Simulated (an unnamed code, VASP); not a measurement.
## Cross-check of Al26N27 (V_Al) between VASP and the unnamed code

Aim: how closely do two programs agree when they are given the same cell, functional and k mesh? Of the first pair: The structure shown is the start of the unnamed-code relaxation below; VASP solves that cell, so the two are compared at the walk's first step.

Program: the unnamed code. Level of theory: plane waves, with VASP 6.6.1 beside it; r2SCAN. Results are calculated unless marked as measured.

## (1) Starting point

The cell holds 53 atoms: 26 Al and 27 N. Cell: a = 8.991 Å, b = 8.991 Å, c = 8.991 Å, α = 60.0°, β = 60.0°, γ = 60.0°. It derives from AlN (AlN (F-43m)). Nearest the centre at fractional (0.333, 0.667, 0.667): N44 at 1.80 Å, N43 at 1.85 Å, N35 at 1.87 Å, N41 at 1.88 Å, Al26 at 2.95 Å, Al25 at 2.95 Å, Al16 at 2.98 Å, Al12 at 2.98 Å. The cell carries charge −2.

As a file:

```cif
data_structure
_symmetry_space_group_name_H-M 'P 1'
_symmetry_Int_Tables_number 1
_cell_length_a 8.9910
_cell_length_b 8.9910
_cell_length_c 8.9910
_cell_angle_alpha 60.000
_cell_angle_beta 60.000
_cell_angle_gamma 60.000
_cell_volume 513.93
loop_
_atom_site_label
_atom_site_type_symbol
_atom_site_fract_x
_atom_site_fract_y
_atom_site_fract_z
_atom_site_occupancy
Al1 Al 0.99637 0.00551 0.00194 1
Al2 Al 0.00625 0.00002 0.33144 1
Al3 Al 0.00159 0.00485 0.66619 1
Al4 Al 0.99342 0.33506 0.00381 1
Al5 Al 0.99775 0.33111 0.33100 1
Al6 Al 0.99566 0.33492 0.66375 1
Al7 Al 0.99411 0.66692 0.00044 1
Al8 Al 0.99336 0.66782 0.33692 1
Al9 Al 0.99945 0.66099 0.66755 1
Al10 Al 0.33173 0.99543 0.00619 1
Al11 Al 0.32895 0.00527 0.33021 1
Al12 Al 0.33611 0.99930 0.66055 1
Al13 Al 0.32968 0.32933 0.00509 1
Al14 Al 0.33850 0.33302 0.33432 1
Al15 Al 0.33353 0.32698 0.66862 1
Al16 Al 0.33281 0.67258 0.99485 1
Al17 Al 0.33795 0.66338 0.32887 1
Al18 Al 0.67236 0.99515 0.99792 1
Al19 Al 0.66460 0.00083 0.32866 1
Al20 Al 0.66881 0.00535 0.66343 1
Al21 Al 0.66413 0.33449 0.00584 1
Al22 Al 0.66599 0.33938 0.33294 1
Al23 Al 0.67255 0.33438 0.66218 1
Al24 Al 0.67263 0.66394 0.99577 1
Al25 Al 0.66029 0.67011 0.33640 1
Al26 Al 0.66248 0.66439 0.66688 1
N27 N 0.08678 0.08580 0.08401 1
N28 N 0.08102 0.09012 0.41485 1
N29 N 0.07756 0.08855 0.75104 1
N30 N 0.08790 0.41439 0.08626 1
N31 N 0.08574 0.42025 0.41723 1
N32 N 0.07947 0.42093 0.74601 1
N33 N 0.08426 0.74438 0.08871 1
N34 N 0.08863 0.74440 0.41574 1
N35 N 0.07835 0.75357 0.74730 1
N36 N 0.41678 0.08382 0.08857 1
N37 N 0.41710 0.08142 0.42274 1
N38 N 0.41125 0.08439 0.74886 1
N39 N 0.41541 0.41812 0.07785 1
N40 N 0.42297 0.41396 0.41690 1
N41 N 0.41773 0.41056 0.75021 1
N42 N 0.41171 0.75407 0.08697 1
N43 N 0.41966 0.74460 0.41465 1
N44 N 0.41368 0.75220 0.74550 1
N45 N 0.75073 0.08581 0.07673 1
N46 N 0.74715 0.08136 0.42345 1
N47 N 0.75300 0.07663 0.75115 1
N48 N 0.74367 0.41999 0.08661 1
N49 N 0.75324 0.41289 0.42123 1
N50 N 0.75117 0.41633 0.74411 1
N51 N 0.75593 0.74919 0.07823 1
N52 N 0.74642 0.74917 0.42327 1
N53 N 0.75490 0.74812 0.74464 1
```

## (2) the unnamed code: relaxation, r2SCAN

The unnamed code runs on its PAW soft_1 files.

The two programs are compared at the cell with which this relaxation starts, whose forces are those of its first step.

The input, input.yaml:

```yaml
crystal:
  lattice:
    - [0.0, 2.11918806, 2.11918806]
    - [2.11918806, 0.0, 2.11918806]
    - [2.11918806, 2.11918806, 0.0]
  atoms:
    - { symbol: Al, position: [0.0, 0.0, 0.0] }
    - { symbol: "N", position: [0.25, 0.25, 0.25] }
  supercell: [3, 3, 3]
  defects: [{ vacancy: 34 }]
total_charge: -2
basis:
  ecutwfc: 500
  xc_grid: 2
hamiltonian:
  xc: r2scan
  pseudopotentials: { kind: paw, paw: { folder: soft_1 } }
kpoints:
  mp_grid: { grid: [1, 1, 1], shift: [0.25, 0.25, 0.25] }
magnetization:
  spin_polarized: true
  initial_magnetization: 3
  spin_locking: { lock_magnetization: hard }
scf:
  occupations: { method: fixed }
  max_iter: 60
output:
  forces: true
  charged_corrections: { epsilon: 4.64, static_epsilon: 8.51 }
relax:
  f_tol: 0.02
  max_steps: 80
  random_displacement: { amplitude: 0.05, seed: 8863 }
checkpoint:
  write: "../qm2_M3.relax.run"
  compress: false
  write_wavefunctions: true
  write_every: 100000
```

On the command line:

```sh
dft run input.yaml --threads 8 --pin off --max-ram 15073MiB --backend cpu --events-out ev --progress --plain --runs-dir out
```

Numbers of over 12 decimals in the logs are rounded to 6 here.

The program printed:

```text
Warning: This run holds its total moment fixed (magnetization.spin_locking.lock_magnetization: hard) and mixes its density by anderson or broyden (scf.mixing.algorithm, typed or taken by auto). Slabs with a fixed moment have converged under broyden above another state at the same moment, at the default mixing steps and at smaller ones, and under scf.lower_state_search: standard, light or off a state that such a mixer [...]
Engine: dft, aarch64-unknown-linux-gnu
Pseudopotentials: kind: paw
Pseudopotential: Al, paw, valence charge 3, recommended cutoff 500 eV (meta_gga), soft_1/Al.paw
Pseudopotential: N, paw, valence charge 5, recommended cutoff 500 eV (meta_gga), soft_1/N.paw
Functional definition: r2SCAN
  parameter k0 = 0.174
  parameter k1 = 0.065
  parameter a1 = 4.9479
  exchange = r2scan_x(k0 = k0, k1 = k1, a1 = a1)
  correlation = r2scan_c
Crystal: 53 atoms, lattice volume = 513.928 Å³
Basis set: ecut = 500 eV, 13107 PW (Γ), exchange–correlation on 144×144×144 points (8 copies of the dense FFT grid, shifted against one another)
Bands: 162, of which v1, the nominal top of the filled ones, is band 108 counted from 1 (107 counted from 0)
Symmetry: 1 space group operations
k-points: 1
Non-local potential: Al, projectors of the file, l = 0: 2, l = 1: 2, l = 2: 1
Non-local potential: N, projectors of the file, l = 0: 2, l = 1: 2, l = 2: 1
PAW form: soft (Blöchl's): semilocal exchange-correlation on the pseudo side does not see the compensation charge
PAW frozen core: Al, regenerated for the run's functional (the file was generated under x = pbe(κ = 0.804, μ = 0.219515), c = pbe(β = 0.066725))
PAW frozen core: N, regenerated for the run's functional (the file was generated under x = pbe(κ = 0.804, μ = 0.219515), c = pbe(β = 0.066725))
PAW one-centre angular grid: Al, 302 points (default); XC on 160 Gauss nodes
PAW one-centre angular grid: N, 302 points (default); XC on 160 Gauss nodes
Initial density: superposition of atomic densities (chi_scale 0.1, normalization cell, long waves kept (reshape's long-wave potential 0.14 eV rms))
Starting moments: Σ|m| = 3 μB on 53 of 53 sites
Initial wavefunctions: pseudopotential atomic-orbital guess
Functional: x = r2scan, c = r2scan; τ floored in thin density (d = 2e-4 eV/Å³)
SCF iter   1: F=—  HF=-24513.463961 eV  |F-HF|=—  |Δ(HF+E_count)|=         —  Δρ=7.28e-2 (↑7.04e-2 ↓7.28e-2)  dr2=1.18e2  dr2_τ=4.02e0  dr2_m=8.96e-1  M=3.000 μB ∫|m|=3.006 μB  β_m=1.20  ethr=3.10e-3  ⟨swp⟩=5.0  Hψ=1076  notcnv=0  defer=100
preconditioner: auto → Resta (q_TF=auto, 2.359 Å⁻¹)  ε∞=3.2  [insulator: Δε(μ)=0.156 eV  Ē_g=16.045 eV  n_scr=112 (ndim 8)  ℏωp=24.0 eV  f_vac=0.000  ε∞_Penn≈3.2]
spin=Collinear: Resta preconditioning applied to the charge; magnetization (m = ρ↑ − ρ↓) channel mixes plain (no charge-response kernel on spin).
SCF iter   2: F=—  HF=-24492.375272 eV  |F-HF|=—  |Δ(HF+E_count)|=    2.11e1  Δρ=3.78e-2 (↑3.74e-2 ↓3.78e-2)  dr2=3.33e1  dr2_τ=2.68e-1  dr2_m=1.15e-2  M=3.000 μB ∫|m|=3.157 μB  β_m=1.20  ethr=3.10e-3  ⟨swp⟩=3.0  Hψ=570  notcnv=0  defer=105  κ⁻¹=1.0e0(r=1)
SCF iter   3: F=—  HF=-24488.352942 eV  |F-HF|=—  |Δ(HF+E_count)|=    4.02e0  Δρ=1.84e-2 (↑1.84e-2 ↓1.84e-2)  dr2=4.29e0  dr2_τ=4.87e-2  dr2_m=9.77e-3  M=3.000 μB ∫|m|=3.345 μB  β_m=1.20  ethr=3.10e-3  ⟨swp⟩=2.0  Hψ=506  notcnv=0  defer=104  κ⁻¹=7.1e-2(r=2)
SCF iter   4: F=—  HF=-24488.786245 eV  |F-HF|=—  |Δ(HF+E_count)|=   4.33e-1  Δρ=1.22e-2 (↑1.20e-2 ↓1.22e-2)  dr2=1.45e0  dr2_τ=2.38e-2  dr2_m=5.72e-3  M=3.000 μB ∫|m|=3.304 μB  β_m=1.20  ethr=2.00e-3  ⟨swp⟩=2.0  Hψ=344  notcnv=0  defer=105  κ⁻¹=8.2e-3(r=3)
SCF iter   5: F=—  HF=-24488.944149 eV  |F-HF|=—  |Δ(HF+E_count)|=   1.58e-1  Δρ=4.36e-3 (↑3.73e-3 ↓4.36e-3)  dr2=2.58e-1  dr2_τ=2.91e-3  dr2_m=4.22e-3  M=3.000 μB ∫|m|=3.274 μB  β_m=1.20  ethr=6.76e-4  ⟨swp⟩=2.0  Hψ=401  notcnv=0  defer=105  κ⁻¹=1.1e-3(r=4)
SCF iter   6: F=—  HF=-24488.949127 eV  |F-HF|=—  |Δ(HF+E_count)|=   4.98e-3  Δρ=1.79e-3 (↑1.79e-3 ↓1.64e-3)  dr2=3.56e-2  dr2_τ=1.08e-3  dr2_m=2.78e-3  M=3.000 μB ∫|m|=3.293 μB  β_m=1.20  ethr=1.20e-4  ⟨swp⟩=2.5  Hψ=408  notcnv=0  defer=105  κ⁻¹=6.3e-4(r=5)
SCF iter   7: F=—  HF=-24488.972921 eV  |F-HF|=—  |Δ(HF+E_count)|=   2.38e-2  Δρ=3.31e-3 (↑9.73e-4 ↓3.31e-3)  dr2=9.02e-2  dr2_τ=1.66e-3  dr2_m=1.30e-2  M=3.000 μB ∫|m|=3.286 μB  β_m=1.20  ethr=1.66e-5  ⟨swp⟩=2.5  Hψ=514  notcnv=0  defer=105  κ⁻¹=3.0e-4(r=6)
[...]
atom  43  N      0.00023774    -0.00052392     0.00169494
  atom  44  Al    -0.00219052     0.00077656    -0.00028342
  atom  45  N     -0.00319441     0.00485539     0.00102145
  atom  46  Al     0.00155270    -0.00039963    -0.00125247
  atom  47  N     -0.00607866    -0.00028753    -0.00034277
  atom  48  Al     0.00317273    -0.00047898    -0.00049690
  atom  49  N     -0.00169733    -0.00090737    -0.00183646
  atom  50  Al    -0.00004474    -0.00233514     0.00207030
  atom  51  N     -0.00010936     0.00019881     0.00052322
  atom  52  Al     0.00126012    -0.00003857     0.00052703
  atom  53  N      0.00077933     0.00027754    -0.00215915
  max |Σ_I F_I| component: 4.82e-3 eV/Å
--- Charged-cell corrections in eV (Makov–Payne, q = -2.000 e, ε = 8.510) ---
  F (periodic)     = -24491.461210  (uncorrected; the corrections below are reported, never added to it)
  E_corr1          = +1.220275  (monopole, q²α_M/2εL)
  F Makov-Payne    = -24490.240935  (F + E_corr1; no measured alignment; for a localised charge, not one spread in a band: unchecked)
  no potential alignment in this run, which stands beside a crystal: run the host's input off dft write-host-input, and read the two finished runs by dft place-levels (neither reads a slab, a wire or a sheet, whose cell leaves a vacuum)
--- Band table (eV) ---
  k-point 0 ↑: bands = [... 104 lower, 7.2877, 7.4879, 7.7147, 8.4583, 11.5623, 12.7189, 12.7582, 13.0836, ... 50 higher]
  k-point 0 ↓: bands = [... 104 lower, 7.4100, 8.7949, 9.3084, 9.5890, 12.6831, 12.7809, 12.7974, 13.4901, ... 50 higher]
--- Relaxed structure (13 steps of the walk, 10 accepted, 0 SCFs on fresh bases) ---
  F+E_penalty+E_count = -24491.46120972 eV   max|allowed force component| = 6.326e-3 eV/Å
  atoms:
    - { symbol: Al, position: [0.00105931, -0.000439941, -0.000202342] }
    - { symbol: N, position: [0.082829, 0.084806, 0.083099] }
    - { symbol: Al, position: [0.000936955, -0.000538185, 0.332486] }
    - { symbol: N, position: [0.087244, 0.081621, 0.410764] }
    - { symbol: Al, position: [-0.00341107, 0.017937, 0.659364] }
    - { symbol: N, position: [0.087116, 0.081607, 0.753986] }
    - { symbol: Al, position: [0.00112046, 0.334744, -0.00154099] }
    - { symbol: N, position: [0.083108, 0.416747, 0.086113] }
    - { symbol: Al, position: [-0.0033733, 0.330251, 0.344290] }
    - { symbol: N, position: [0.087902, 0.421526, 0.411809] }
    - { symbol: Al, position: [-0.00336759, 0.330228, 0.661977] }
    - { symbol: N, position: [0.082957, 0.416528, 0.747810] }
    - { symbol: Al, position: [0.00321498, 0.666141, 7.948670008672831e-5] }
    - { symbol: N, position: [0.082814, 0.750768, 0.084799] }
    - { symbol: Al, position: [-0.00039822, 0.667824, 0.332701] }
    - { symbol: N, position: [0.082277, 0.750709, 0.415802] }
    - { symbol: Al, position: [0.000719163, 0.666225, 0.664179] }
    - { symbol: N, position: [0.057679, 0.766025, 0.754104] }
    - { symbol: Al, position: [0.333851, -0.000681695, -0.00101805] }
    - { symbol: N, position: [0.415351, 0.084601, 0.084007] }
    - { symbol: Al, position: [0.333217, -0.00477505, 0.337503] }
    - { symbol: N, position: [0.415940, 0.083983, 0.416886] }
    - { symbol: Al, position: [0.334691, -0.0089669, 0.669229] }
    - { symbol: N, position: [0.415294, 0.084550, 0.748756] }
    - { symbol: Al, position: [0.332502, 0.336887, 7.27552792468833e-5] }
    - { symbol: N, position: [0.417132, 0.416465, 0.084809] }
    - { symbol: Al, position: [0.334181, 0.333250, 0.332704] }
    - { symbol: N, position: [0.417081, 0.415926, 0.415797] }
    - { symbol: Al, position: [0.332641, 0.334326, 0.664178] }
    - { symbol: N, position: [0.432477, 0.391247, 0.754106] }
    - { symbol: Al, position: [0.334463, 0.668126, -0.00647984] }
    - { symbol: N, position: [0.415634, 0.749285, 0.084209] }
    - { symbol: Al, position: [0.332382, 0.666030, 0.334657] }
    - { symbol: N, position: [0.418680, 0.752389, 0.404823] }
    - { symbol: N, position: [0.417626, 0.751271, 0.754005] }
    - { symbol: Al, position: [0.664820, -0.00154255, 0.00185956] }
    - { symbol: N, position: [0.749825, 0.083458, 0.083733] }
    - { symbol: Al, position: [0.665306, -0.00104679, 0.334382] }
    - { symbol: N, position: [0.749938, 0.083567, 0.416737] }
    - { symbol: Al, position: [0.664358, -0.00204633, 0.668266] }
    - { symbol: N, position: [0.745289, 0.078873, 0.754848] }
    - { symbol: Al, position: [0.665923, 0.334699, -0.00021189] }
    - { symbol: N, position: [0.751190, 0.416445, 0.083104] }
    - { symbol: Al, position: [0.665848, 0.334559, 0.332494] }
    - { symbol: N, position: [0.747988, 0.420888, 0.410772] }
    - { symbol: Al, position: [0.684413, 0.330142, 0.659362] }
    - { symbol: N, position: [0.748003, 0.420738, 0.753989] }
    - { symbol: Al, position: [0.665684, 0.667483, -0.0010269] }
    - { symbol: N, position: [0.750950, 0.748994, 0.084016] }
    - { symbol: Al, position: [0.661543, 0.666859, 0.337532] }
    - { symbol: N, position: [0.750324, 0.749593, 0.416895] }
    - { symbol: Al, position: [0.657389, 0.668317, 0.669235] }
    - { symbol: N, position: [0.750938, 0.748903, 0.748747] }
```

Elapsed: 4.8 min, on 8 threads of Arm Neoverse N1, shared host; peak memory 1.8 GiB.

Reading the cycles: dr2 is the Hartree energy of the density residual (eV), the measure of convergence; HF is the Harris–Foulkes estimate of the energy, which meets the free energy F at convergence.

## (3) VASP: single point, r2SCAN, start cell, pair 1

The same cell, functional and mesh now go to VASP, with its own data sets.

Lines of VASP's logs that name or quote its potential files are left out.

The input, INCAR:

```
SYSTEM = Al26N27
PREC = Accurate
ENCUT = 580
EDIFF = 1E-06
NELM = 200
ISMEAR = 0
SIGMA = 0.01
LREAL = Auto
ALGO = Normal
METAGGA = R2SCAN
LASPH = .TRUE.
NELECT = 215
NBANDS = 144
ISPIN = 2
MAGMOM = 0 0 0.01 0 0.01 0.01 -0 0 -0 0 0 0 -0 0 -0 0 -0 0 0 0 0 0 0.01 0 0 0 -0 0.02 0.02 -0 0.02 0 0 -0 0.49 0.06 -0 0.02 0 -0 0.49 0.01 0.27 0.03 -0 0 0.1 -0 0.02 0.02 0.06 -0 0.02
LORBIT = 11
LWAVE = .FALSE.
LCHARG = .FALSE.
ISIF = 2
ISYM = 0
NUPDOWN = 3
GGA_COMPAT = .FALSE.
LMIXTAU = .TRUE.
NCORE = 2
```

The input, POSCAR:

```
Al26N27
1.0
    0.0000000000      6.3575641672      6.3575641672
    6.3575641672      0.0000000000      6.3575641672
    6.3575641672      6.3575641672      0.0000000000
Al N
26 27
Direct
    0.9963717236      0.0055071406      0.0019411523
    0.0062537316      0.0000169090      0.3314395961
    0.0015880296      0.0048531166      0.6661878494
    0.9934213012      0.3350562329      0.0038092419
    0.9977495312      0.3311069216      0.3309996478
    0.9956639840      0.3349197026      0.6637546062
    0.9941115026      0.6669234299      0.0004438020
    0.9933624736      0.6678196851      0.3369196824
    0.9994509690      0.6609901826      0.6675489839
    0.3317252401      0.9954282019      0.0061939603
    0.3289459524      0.0052732460      0.3302068127
    0.3361137133      0.9992977656      0.6605546385
    0.3296772073      0.3293325785      0.0050863820
    0.3384974879      0.3330208621      0.3343219894
    0.3335306486      0.3269809703      0.6686221937
    0.3328082807      0.6725810212      0.9948481841
    0.3379451538      0.6633823724      0.3288671486
    0.6723619908      0.9951455464      0.9979219242
    0.6645992693      0.0008258666      0.3286566120
    0.6688137765      0.0053492972      0.6634327848
    0.6641346259      0.3344928095      0.0058416241
    0.6659922556      0.3393769128      0.3329356094
    0.6725520007      0.3343830190      0.6621823059
    0.6726252205      0.6639368301      0.9957699208
    0.6602939254      0.6701069605      0.3363973912
    0.6624802187      0.6643897551      0.6668771857
    0.0867848103      0.0857957522      0.0840087471
    0.0810186081      0.0901247687      0.4148475628
    0.0775622529      0.0885507382      0.7510423606
    0.0879011183      0.4143898403      0.0862608675
    0.0857370033      0.4202506541      0.4172298431
    0.0794695872      0.4209332269      0.7460144916
    0.0842609663      0.7443826559      0.0887147161
    0.0886345753      0.7443970482      0.4157425596
    0.0783461223      0.7535655754      0.7473007547
    0.4167834457      0.0838230627      0.0885715795
    0.4170976384      0.0814198624      0.4227420958
    0.4112533403      0.0843930924      0.7488640893
    0.4154052449      0.4181205931      0.0778459308
    0.4229726872      0.4139618462      0.4169014941
    0.4177309784      0.4105579482      0.7502114606
    0.4117143659      0.7540674972      0.0869687644
    0.4196580530      0.7445969676      0.4146473289
    0.4136815502      0.7521976773      0.7455048625
    0.7507318644      0.0858122680      0.0767270274
    0.7471455065      0.0813631583      0.4234484197
    0.7529981411      0.0766258880      0.7511490053
    0.7436727929      0.4199854582      0.0866093500
    0.7532390353      0.4128880859      0.4212340496
    0.7511663075      0.4163267457      0.7441079438
    0.7559319692      0.7491858320      0.0782342084
    0.7464246330      0.7491728553      0.4232664318
    0.7549046103      0.7481180488      0.7446358976
```

The input, KPOINTS:

```
Points of the shifted mesh
1
Reciprocal
 0.2500000000  0.2500000000  0.2500000000 1
```

PAW data sets: Al and N (PBE family, release 64).

On the command line:

```sh
mpirun -np 8 vasp_std
```

The program printed:

```text
[banner, memory and clock lines left out]
running    8 mpi-ranks, on    1 nodes
[...]
|                                                                             |
|               ----> ADVICE to this user running VASP <----                  |
|                                                                             |
|     You enforced a specific xc type in the INCAR file but a different       |
|     [... a line on the potential file left out ...]
|     I HOPE YOU KNOW WHAT YOU ARE DOING!                                     |
|                                                                             |

 LDA part: xc-table for (None), standard interpolation
 POSCAR, INCAR and KPOINTS ok, starting setup
[...]
entering main loop
       N       E                     dE             d eps       ncg     rms          rms(c)
DAV:   1     0.916376315915E+03    0.91638E+03   -0.11242E+05   576   0.153E+03
DAV:   2    -0.488462480995E+03   -0.14048E+04   -0.13413E+04   712   0.313E+02
DAV:   3    -0.593799345884E+03   -0.10534E+03   -0.10392E+03   672   0.932E+01
DAV:   4    -0.595482071818E+03   -0.16827E+01   -0.16745E+01   664   0.121E+01
DAV:   5    -0.595518019743E+03   -0.35948E-01   -0.35916E-01   712   0.159E+00BRMIX: very serious problems
 the old and the new charge density differ
 old charge density:   213.00000 new  215.00000
    0.495E+01
DAV:   6    -0.490846692372E+03    0.10467E+03   -0.23680E+02   656   0.359E+01    0.221E+01
DAV:   7    -0.470215164453E+03    0.20632E+02   -0.11590E+01   640   0.109E+01    0.125E+01
DAV:   8    -0.490841299733E+03   -0.20626E+02   -0.19830E+01   640   0.126E+01    0.799E+00
DAV:   9    -0.470054860180E+03    0.20786E+02   -0.86475E+00   608   0.941E+00    0.189E+00
[...]
DAV:  23    -0.474887304546E+03   -0.65821E-05   -0.19066E-05   656   0.116E-02    0.444E-03
DAV:  24    -0.474887308048E+03   -0.35025E-05   -0.11562E-05   640   0.851E-03    0.249E-03
DAV:  25    -0.474887308879E+03   -0.83038E-06   -0.24715E-06   472   0.500E-03
   1 F= -.47488731E+03 E0= -.47488731E+03  d E =-.149242E-17  mag=     3.0000
```

Parts of OUTCAR (step 3):

```text
  FREE ENERGIE OF THE ION-ELECTRON SYSTEM (eV)
  ---------------------------------------------------
  free  energy   TOTEN  =      -474.8873088788 eV

  energy  without entropy=     -474.8873088788  energy(sigma->0) =     -474.88730888

 magnetization (x)
# of ion       s       p       d       tot
------------------------------------------
    1        0.000   0.006   0.000   0.006
    2        0.000   0.006   0.000   0.006
    3       -0.002   0.002   0.000   0.000
    4        0.001   0.010   0.000   0.011
    5        0.000   0.004   0.000   0.004
    6        0.000   0.003   0.000   0.003
    7       -0.002   0.004   0.000   0.002
    8        0.000   0.003   0.000   0.003
    9       -0.002   0.001   0.000  -0.001
   10       -0.000   0.004   0.000   0.004
   11       -0.002   0.003   0.000   0.002
   12        0.000   0.003   0.000   0.003
   13       -0.002   0.002   0.000   0.000
[...]
--------------------------------------------------
tot          0.111   1.474   0.000   1.586
```

The run ends at a pressure of 29.86 GPa, with forces up to 3.2 eV/Å.

(Part 1 of 2 ends here.)

[Lines on the potential files, build, host, timing and source positions are cut from VASP's logs without a mark.]

[Logs are printed without paths, hosts, clocks, repeated set-up lines and the standing remarks that a program may print on its own settings, such as how far it seeks lower states.]

[Hosts, paths, dates, database ids (printed as entryN), source tags and the programs' standing remarks are cut or masked in the printed files.]

[VASP runs that did not converge can be left out without a line of their own.]
